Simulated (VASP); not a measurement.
Calculation: LDA (Ceperley-Alder, Perdew-Zunger), VASP's LDA PAW potentials (set 64) (plane waves; VASP).

Gaps are without spin-orbit coupling.

| Quantity | Value |
|---|---|
| volume per atom | 16.58 Å³/atom |
| band gap (over mesh and band path) | 3.21 eV |
| smallest direct gap (over mesh and band path) | 3.57 eV |

### Question
Which relaxed crystal gives these values?
A. AlGaSb2, R3m (160)
B. LiBr, Fm-3m (225)
C. TlBiF4, P4/mmm (123)
D. MgBr2, P-3m1 (164)

### Answer
C, TlBiF4, P4/mmm (123)
